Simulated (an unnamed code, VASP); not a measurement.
# HfO2 (CdI2 type (invented)) in two plane-wave programs

Aim: how closely do two programs agree when they are given the same cell, functional and k mesh? The cell is generated by rule, not measured, and may not be a known phase. The cell is taken from a series of runs on this material, whose earlier steps may have relaxed, scaled, displaced or heated it; both programs get it as it stands.

Program: the unnamed code. Level of theory: plane waves, with VASP 6.6.1 beside it; PBEsol. Results are calculated unless marked as measured.

## 1. The structure

The structure is trigonal, space group P-3m1 (No. 164). The conventional cell has a = 3.207 Å, b = 3.207 Å, c = 5.057 Å, α = 90.00°, β = 90.00°, γ = 120.00°. Nearest to Hf lie 6 O at 2.08 Å. Nearest to O lie 3 Hf at 2.08 Å. Farther neighbours and most contacts between anions are not listed.

## 2. VASP: zone-centre phonons, PBEsol

Second derivatives magnify differences that forces hide, and they need a tight electronic threshold.

Lines of VASP's logs that name or quote its potential files are left out.

INCAR

```
SYSTEM = HfO2
PREC = Accurate
ENCUT = 600
EDIFF = 1E-08
NELM = 120
ISMEAR = 0
SIGMA = 0.01
LREAL = .FALSE.
ALGO = Normal
GGA = PS
NBANDS = 17
LASPH = .TRUE.
LORBIT = 11
LWAVE = .FALSE.
LCHARG = .FALSE.
ISIF = 2
IBRION = 8
LEPSILON = .TRUE.
GGA_COMPAT = .FALSE.
EFERMI = MIDGAP
KPAR = 2
```

POSCAR

```
HfO2
1.0
    3.2068585733      0.0000000003      0.0000000000
   -1.6034292869      2.7772209906      0.0000000000
    0.0000000000      0.0000000000      5.0574378580
Hf O
1 2
Direct
    0.0000000000      0.0000000000      0.0000000000
    0.3333333333      0.6666666667      0.1893792210
    0.6666666667      0.3333333333      0.8106207790
```

KPOINTS

```
Automatic mesh
0
Gamma
9 9 4
0 0 0
```

PAW data sets: Hf_pv and O (PBE family, release 64).

Launch:

```console
$ mpirun -np 2 vasp_std
```

Numbers of over 12 decimals in the logs are rounded to 6 here.

The program printed:

```text
[banner, memory and clock lines left out]
running    2 mpi-ranks, on    1 nodes
 distrk:  each k-point on    1 cores,    2 groups
 distr:  one band on    1 cores,    1 groups

 POSCAR found type information on POSCAR HfO
 POSCAR found :  2 types and       3 ions
|                                                                             |
|               ----> ADVICE to this user running VASP <----                  |
|                                                                             |
|     You enforced a specific xc type in the INCAR file but a different       |
|     [... a line on the potential file left out ...]
|     I HOPE YOU KNOW WHAT YOU ARE DOING!                                     |
|                                                                             |

 LDA part: xc-table for (Slater+PW92), standard interpolation
 POSCAR, INCAR and KPOINTS ok, starting setup
 FFT: planning ... GRIDC
 FFT: planning ... GRID_SOFT
 FFT: planning ... GRID
 WAVECAR not read
 entering main loop
       N       E                     dE             d eps       ncg     rms          rms(c)
DAV:   1     0.115788585391E+03    0.11579E+03   -0.13448E+04  1462   0.138E+03
DAV:   2    -0.304241767075E+02   -0.14621E+03   -0.14085E+03  1924   0.312E+02
DAV:   3    -0.358714198917E+02   -0.54472E+01   -0.54339E+01  1803   0.569E+01
DAV:   4    -0.359163531356E+02   -0.44933E-01   -0.44920E-01  1981   0.558E+00
DAV:   5    -0.359168955471E+02   -0.54241E-03   -0.54232E-03  1821   0.556E-01    0.610E+01
DAV:   6    -0.312272468267E+02    0.46896E+01   -0.22787E+01  1619   0.328E+01    0.504E+01
DAV:   7    -0.310586071632E+02    0.16864E+00   -0.13474E+00  1664   0.927E+00    0.264E+01
DAV:   8    -0.310308416877E+02    0.27765E-01   -0.19193E-01  2055   0.367E+00    0.475E+00
DAV:   9    -0.310220425466E+02    0.87991E-02   -0.27488E-02  1768   0.150E+00    0.263E+00
DAV:  10    -0.310226439358E+02   -0.60139E-03   -0.31216E-03  1868   0.438E-01    0.496E-01
DAV:  11    -0.310226133750E+02    0.30561E-04   -0.19184E-04  1816   0.117E-01    0.545E-02
DAV:  12    -0.310226847953E+02   -0.71420E-04   -0.74165E-05  1631   0.543E-02    0.498E-02
DAV:  13    -0.310226865832E+02   -0.17879E-05   -0.21749E-06  1974   0.119E-02    0.297E-02
DAV:  14    -0.310226871536E+02   -0.57042E-06   -0.11838E-06  1635   0.678E-03    0.101E-02
DAV:  15    -0.310226871172E+02    0.36364E-07   -0.42575E-08  1926   0.149E-03    0.472E-04
DAV:  16    -0.310226871184E+02   -0.11582E-08   -0.43398E-09  1321   0.516E-04
   1 F= -.31022687E+02 E0= -.31022687E+02  d E =0.000000E+00
 Linear response reoptimize wavefunctions to high precision
DAV:   1    -0.310226871114E+02    0.69517E-08   -0.93546E-10  1411   0.245E-04
DAV:   2    -0.310226871114E+02   -0.72760E-11   -0.75715E-11   813   0.709E-05
 Linear response G [H, r] |phi>, progress :
  Direction:   1
       N       E                     dE             d eps       ncg     rms
RMM:   1    -0.949652004285E+02   -0.94965E+02    0.80592E+02  2167   0.194E+02
RMM:   2    -0.883765878102E+02    0.65886E+01   -0.23823E+01  2437   0.333E+01
RMM:   3    -0.884337633150E+02   -0.57176E-01   -0.80218E-01  2885   0.443E+00
RMM:   4    -0.884413439407E+02   -0.75806E-02   -0.49296E-02  3060   0.102E+00
RMM:   5    -0.884417774296E+02   -0.43349E-03   -0.52526E-03  2992   0.237E-01
RMM:   6    -0.884417576311E+02    0.19799E-04   -0.44310E-04  3056   0.628E-02
RMM:   7    -0.884417614095E+02   -0.37785E-05   -0.69866E-05  3031   0.183E-02
RMM:   8    -0.884417627147E+02   -0.13052E-05   -0.20072E-04  3058   0.748E-03
RMM:   9    -0.884417626423E+02    0.72414E-07    0.17731E-03  2906   0.437E-03
RMM:  10    -0.884417611746E+02    0.14677E-05    0.79266E-04  2717   0.347E-03
RMM:  11    -0.884417602849E+02    0.88973E-06    0.37313E-04  2495   0.318E-03
RMM:  12    -0.884417602504E+02    0.34448E-07    0.33799E-04  2218   0.304E-03
RMM:  13    -0.884417606803E+02   -0.42981E-06    0.55758E-05  2137   0.298E-03
RMM:  14    -0.884417606974E+02   -0.17145E-07    0.62136E-05  2110   0.294E-03
 Linear response G [H, r] |phi>, progress :
  Direction:   2
       N       E                     dE             d eps       ncg     rms
RMM:   1    -0.937919155254E+02   -0.93792E+02    0.80537E+02  2137   0.192E+02
RMM:   2    -0.891880299887E+02    0.46039E+01   -0.24301E+01  2445   0.335E+01
RMM:   3    -0.892421744403E+02   -0.54144E-01   -0.78539E-01  2845   0.444E+00
RMM:   4    -0.892487306389E+02   -0.65562E-02   -0.62827E-02  3062   0.110E+00
RMM:   5    -0.892487819895E+02   -0.51351E-04   -0.62563E-03  2982   0.266E-01
RMM:   6    -0.892487745219E+02    0.74676E-05   -0.66688E-04  3068   0.742E-02
RMM:   7    -0.892487696337E+02    0.48882E-05   -0.82442E-05  3029   0.221E-02
RMM:   8    -0.892487685862E+02    0.10475E-05   -0.51975E-05  3048   0.894E-03
[...]
RMM:   5    -0.452005176165E+00   -0.13492E-02   -0.13283E-04  5563   0.835E-02    0.129E-01
RMM:   6    -0.454834840269E+00   -0.28297E-02   -0.69461E-05  5259   0.719E-02    0.751E-03
RMM:   7    -0.454831460742E+00    0.33795E-05   -0.33095E-06  5770   0.127E-02    0.455E-03
RMM:   8    -0.454970978914E+00   -0.13952E-03   -0.10234E-06  5563   0.731E-03    0.118E-03
RMM:   9    -0.454990528273E+00   -0.19549E-04   -0.10437E-07  5963   0.139E-03    0.817E-04
[...]
RMM:   4    -0.213816858024E+00    0.74420E-03   -0.15567E-04  6528   0.801E-02    0.229E-01
RMM:   5    -0.213462450539E+00    0.35441E-03   -0.17960E-05  6630   0.318E-02    0.202E-02
RMM:   6    -0.213479218188E+00   -0.16768E-04   -0.65999E-06  6483   0.108E-02    0.200E-02
RMM:   7    -0.213480833030E+00   -0.16148E-05   -0.95213E-07  7204   0.304E-03    0.139E-02
RMM:   8    -0.213473991616E+00    0.68414E-05    0.67838E-08  6690   0.144E-03    0.763E-04
RMM:   9    -0.213473273545E+00    0.71807E-06    0.64990E-08  7385   0.460E-04    0.361E-04
RMM:  10    -0.213473394751E+00   -0.12121E-06   -0.47039E-07  6852   0.210E-04    0.297E-05
RMM:  11    -0.213473440206E+00   -0.45455E-07   -0.37225E-07  7459   0.133E-04    0.348E-05
RMM:  12    -0.213473460846E+00   -0.20640E-07   -0.24947E-07  7053   0.102E-04    0.270E-05
RMM:  13    -0.213473464047E+00   -0.32011E-08   -0.11771E-07  6959   0.921E-05    0.202E-05
RMM:  14    -0.213473463728E+00    0.31957E-09   -0.10218E-07  6234   0.879E-05    0.812E-06
RMM:  15    -0.213473463426E+00    0.30226E-09    0.11187E-08  5589   0.861E-05    0.167E-06
 first order change of Fermi-energy   0.25045E-04
 force on displaced ion       1 direction 1 :  -8.654  -0.000   0.000
 Born effective charge ion    1 direction 1 :   6.086   0.000   0.000
 Linear response progress:
  Degree of freedom:   2/  4
       N       E                     dE             d eps       ncg     rms          rms(c)
RMM:   1    -0.269969169322E+00   -0.26997E+00    0.22000E+00  1867   0.968E+00
RMM:   2    -0.264067925014E+00    0.59012E-02   -0.33148E-02  2214   0.130E+00    0.412E-01
RMM:   3    -0.262625933816E+00    0.14420E-02   -0.10948E-03  2565   0.206E-01    0.205E-01
RMM:   4    -0.261748009742E+00    0.87792E-03   -0.25322E-04  2866   0.972E-02    0.121E-01
RMM:   5    -0.261286627634E+00    0.46138E-03   -0.19935E-04  2766   0.949E-02    0.236E-02
RMM:   6    -0.261299376187E+00   -0.12749E-04   -0.13206E-05  3021   0.203E-02    0.239E-02
RMM:   7    -0.261328674248E+00   -0.29298E-04   -0.25704E-06  2765   0.837E-03    0.140E-02
RMM:   8    -0.261335572727E+00   -0.68985E-05   -0.17329E-07  3053   0.284E-03    0.817E-03
RMM:   9    -0.261340034476E+00   -0.44617E-05    0.66804E-07  2701   0.243E-03    0.871E-04
RMM:  10    -0.261340171295E+00   -0.13682E-06    0.11019E-07  3281   0.688E-04    0.397E-04
RMM:  11    -0.261340826319E+00   -0.65502E-06   -0.17103E-06  2879   0.392E-04    0.154E-04
RMM:  12    -0.261340777604E+00    0.48715E-07   -0.87068E-07  3141   0.147E-04    0.140E-04
RMM:  13    -0.261340806999E+00   -0.29395E-07   -0.76754E-07  3081   0.969E-05    0.333E-05
RMM:  14    -0.261340811343E+00   -0.43436E-08   -0.30609E-07  3267   0.749E-05    0.827E-06
RMM:  15    -0.261340813730E+00   -0.23873E-08   -0.12602E-07  3053   0.678E-05    0.986E-06
RMM:  16    -0.261340818076E+00   -0.43461E-08   -0.11141E-07  2941   0.657E-05    0.357E-06
RMM:  17    -0.261340817760E+00    0.31633E-09   -0.43909E-08  2510   0.641E-05    0.198E-06
 first order change of Fermi-energy   0.67537E-05
 force on displaced ion       1 direction 3 :  -0.000   0.000 -21.173
 Born effective charge ion    1 direction 3 :   0.000   0.000   2.155
 Linear response progress:
  Degree of freedom:   3/  4
       N       E                     dE             d eps       ncg     rms          rms(c)
RMM:   1    -0.365038764829E+00   -0.36504E+00    0.30499E-01 12877   0.390E+00
RMM:   2    -0.360141324100E+00    0.48974E-02   -0.74467E-03  8907   0.620E-01    0.934E-01
RMM:   3    -0.361406273411E+00   -0.12649E-02   -0.68861E-04  8468   0.176E-01    0.554E-01
RMM:   4    -0.363709795718E+00   -0.23035E-02   -0.71558E-04  8515   0.184E-01    0.407E-02
RMM:   5    -0.363438724360E+00    0.27107E-03   -0.32776E-05  9135   0.355E-02    0.309E-02
RMM:   6    -0.363354351209E+00    0.84373E-04   -0.25123E-06  9705   0.102E-02    0.243E-02
RMM:   7    -0.363343248622E+00    0.11103E-04   -0.31240E-07  9414   0.351E-03    0.645E-03
RMM:   8    -0.363336937755E+00    0.63109E-05   -0.76303E-08  9643   0.116E-03    0.170E-03
RMM:   9    -0.363341676259E+00   -0.47385E-05   -0.83987E-08 10370   0.586E-04    0.600E-04
RMM:  10    -0.363341040280E+00    0.63598E-06    0.11107E-08 10190   0.253E-04    0.958E-05
RMM:  11    -0.363340961158E+00    0.79123E-07   -0.20901E-07 10928   0.152E-04    0.444E-05
RMM:  12    -0.363340995054E+00   -0.33897E-07   -0.11761E-07 10978   0.126E-04    0.973E-06
RMM:  13    -0.363341006439E+00   -0.11385E-07   -0.76675E-08 10550   0.118E-04    0.663E-06
RMM:  14    -0.363341009595E+00   -0.31552E-08   -0.51102E-08 10035   0.117E-04    0.198E-06
 first order change of Fermi-energy  -0.20174E-04
 force on displaced ion       2 direction 1 : -10.521   0.001   0.001
 Born effective charge ion    2 direction 1 :  -3.043  -0.000   0.000
 Linear response progress:
  Degree of freedom:   4/  4
       N       E                     dE             d eps       ncg     rms          rms(c)
RMM:   1    -0.380997327229E+00   -0.38100E+00    0.27179E-01  3326   0.374E+00
RMM:   2    -0.375310005465E+00    0.56873E-02   -0.74699E-03  2216   0.596E-01    0.759E-01
RMM:   3    -0.376151928927E+00   -0.84192E-03   -0.10895E-03  2346   0.193E-01    0.476E-01
RMM:   4    -0.377903272490E+00   -0.17513E-02   -0.87850E-04  2249   0.185E-01    0.361E-02
RMM:   5    -0.377634196516E+00    0.26908E-03   -0.52532E-05  2328   0.403E-02    0.253E-02
RMM:   6    -0.377408795542E+00    0.22540E-03   -0.87524E-06  2406   0.226E-02    0.129E-02
RMM:   7    -0.377423812316E+00   -0.15017E-04   -0.82086E-07  2614   0.415E-03    0.715E-03
RMM:   8    -0.377432632913E+00   -0.88206E-05   -0.22263E-07  2476   0.231E-03    0.115E-03
RMM:   9    -0.377430965743E+00    0.16672E-05   -0.10322E-07  2608   0.906E-04    0.366E-04
RMM:  10    -0.377430861797E+00    0.10395E-06    0.42055E-08  2644   0.317E-04    0.379E-04
RMM:  11    -0.377430954516E+00   -0.92720E-07   -0.18307E-08  2671   0.155E-04    0.222E-04
RMM:  12    -0.377431192956E+00   -0.23844E-06   -0.16780E-09  2690   0.140E-04    0.302E-05
RMM:  13    -0.377431133656E+00    0.59300E-07   -0.12508E-08  2798   0.901E-05    0.856E-06
RMM:  14    -0.377431135006E+00   -0.13496E-08   -0.31981E-08  2821   0.809E-05    0.390E-06
 first order change of Fermi-energy  -0.15521E+01
 force on displaced ion       2 direction 3 :   0.000  -0.000 -14.402
 Born effective charge ion    2 direction 3 :   0.000   0.000  -1.077
 Born effective charges drift removed
 Linear response finished
```

[end of part 1 of 2]

[Lines on the potential files, build, host, timing and source positions are cut from VASP's logs without a mark.]

[Logs are printed without paths, hosts, clocks, repeated set-up lines and the standing remarks that a program may print on its own settings, such as how far it seeks lower states.]

[Hosts, paths, dates, database ids (printed as entryN), source tags and the programs' standing remarks are cut or masked in the printed files.]

[VASP runs that did not converge can be left out without a line of their own.]
